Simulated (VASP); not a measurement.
VASP runs on Te₂Mo (space group P6_3/mmc) share one base input (PBE GGA, plane waves, VASP's PBE PAW potentials (set 64)) and change the settings named in each case.

**KPOINTS**
```
Automatic
0
Gamma
  5 5 1
0 0 0
```

**INCAR**
```
EDIFF = 1E-6   # SCF stop (eV)
GGA = PE
LCHARG = F
ENCUT = 300
PREC = Accurate
LWAVE = F
ALGO = Normal
LMAXMIX = 4
NELM = 100   # most electronic steps
SYSTEM = Te2Mo
LREAL = F
SIGMA = 0.01   # width (eV)
LASPH = T
ISIF = 2
ISMEAR = -1
```

File POSCAR:
```
Te2Mo
1
    3.6237700000     0.0000000000     0.0000000000
   -1.8118850000     3.1382760000     0.0000000000
    0.0000000000     0.0000000000    14.8865390000
Te Mo
4 2
Direct
  0.3333330000   0.6666670000   0.6278200000
  0.6666670000   0.3333330000   0.3721800000
  0.6666670000   0.3333330000   0.1278200000
  0.3333330000   0.6666670000   0.8721800000
  0.3333330000   0.6666670000   0.2500000000
  0.6666670000   0.3333330000   0.7500000000
```

POTCAR, in this order: Te Mo_sv (PBE.64 set). Program: vasp_std.

| change | E(σ→0) (eV/atom) | pressure (GPa) | largest force (eV/Å) |
|---|---|---|---|
| base run | -5.9949 | -3.17 | 0.438 |
| GGA removed, POTCAR Te Mo_sv (LDA.64 set) | -6.7896 | -7.99 | 0.883 |
| GGA_COMPAT = .FALSE., LNONCOLLINEAR = .TRUE., LSORBIT = .TRUE., MAGMOM = 0.0 0.0 0.0 0.0 0.0 0.0 0.0 0.0 0.0 0.0 0.0 0.0 0.0 0.0 0.0 0.0 0.0 0.0, program vasp_ncl | -6.0965 | -3.06 | 0.420 |
| KPOINTS 2×2×1 Γ-centred mesh | -5.7565 | -2.52 | 0.280 |
 Energies of different potentials or functionals have different zeros.  Unless said otherwise, spin-orbit coupling is left out, though it shifts the bands of the heavy elements here. At 300 eV the pressure can carry a Pulay error.

Left out are runs that ran out of time, are held back, or changed the cell or the kind of run, fixed moments of cells without a moment, rows past the twelfth, gaps on odd meshes, pressures of charged cells and columns that move by less than the noise.

The structure comes from a computed database's Te2Mo entry; how it stands against other phases isn't given here. The cell was not relaxed at this level, forces remain on its atoms, its lattice was scaled by up to 2.5 %.
